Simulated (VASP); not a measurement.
Calculation: PBE GGA, VASP's PBE PAW potentials (set 64) (plane waves; VASP).

VASP input:

File POSCAR:
```
ZrN
1
    0.0000000000     2.2978447759     2.2059309849
    2.2059309849     0.0000000000     2.2059309849
    2.2059309849     2.2978447759     0.0000000000
Zr N
1 1
Direct
  0.0000000000   0.0000000000   0.0000000000
  0.5000000000   0.5000000000   0.5000000000
```

INCAR:
```
LREAL  =  .FALSE.   # projection in real space or not
LCHARG  =  .FALSE.
ISIF  =  2   # forces and stress, cell fixed
SIGMA  =  0.1   # width (eV)
LWAVE  =  .FALSE.
PREC  =  Accurate
ENCUT  =  600
GGA  =  PE
EDIFF  =  1E-7
NELM  =  100   # most electronic steps
ALGO  =  Normal   # blocked Davidson
LASPH  =  .TRUE.   # aspherical one-centre terms
ISMEAR  =  1
LMAXMIX  =  4   # l cut-off of mixed one-centre charges
SYSTEM  =  ZrN
```

KPOINTS:
```
Automatic mesh
0
Gamma
12 12 12
0 0 0
```

POTCAR, in this order: Zr_sv N (PBE.64 set). Program: vasp_std.

**Question.** What will the output report for the number of irreducible k-points (NKPTS), number of bands (NBANDS), largest plane-wave count, number of space-group operations, FFT grid (NGX, NGY, NGZ)?

**Answer.** 
| Quantity | Result |
|---|---|
| number of irreducible k-points (NKPTS) | 163 |
| number of bands (NBANDS) | 12 |
| largest plane-wave count | 762 |
| number of space-group operations | 16 |
| FFT grid (NGX, NGY, NGZ) | 28 × 28 × 28 |

The compound is ZrN in the rock salt structure. This cell was strained or had an atom moved on purpose. The electron count is odd and the run is not spin-polarised, which forces a metal.
